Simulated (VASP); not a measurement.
The cell holds one BP (zinc blende) (110) slab, with vacuum along c, ions free to move until forces fall under 0.03 eV/Å, no reconstruction beyond this cell, dipole correction on. Ionisation potential and electron affinity count from the cell's own band edges, surface states included.

Consider the following.

```xyz
12
Lattice="4.5463 0.0000 0.0000 0.0000 3.2147 0.0000 0.0000 0.0000 24.6648" Properties=species:S:1:pos:R:3 pbc="T T T"
P      1.1228     0.0000    16.4874
P      1.1887     0.0000    13.1465
P      3.4867     1.6073    14.7492
P      1.2136     0.0000     9.9156
P      3.4618     1.6073    11.5182
P      3.3959     1.6073     8.1773
B      2.0635     1.6073    16.0027
B      0.0462     0.0000    14.7570
B      2.3211     1.6073    13.1264
B      0.0480     0.0000    11.5383
B      2.3193     1.6073     9.9078
B      4.3367     0.0000     8.6621
```

Computed with PBE GGA, VASP's PBE PAW potentials (set 64) (plane waves; VASP 6.6.1). Settings: 450 eV cut-off, 5×6×1 Γ-centred mesh, Gaussian smearing of 0.050 eV, potentials P B.

Slab and bulk use different k-meshes, so the surface energy is good to a few per cent at best.

Task: Predict its surface energy, ionisation potential, electron affinity.

Result: 
```json
{
  "surface_energy": "122 meV/Å^2",
  "ionisation_potential": "5.57 eV",
  "electron_affinity": "5.07 eV"
}
```

The cell is a thin slab with vacuum, built from BP (zinc blende): (110) face.
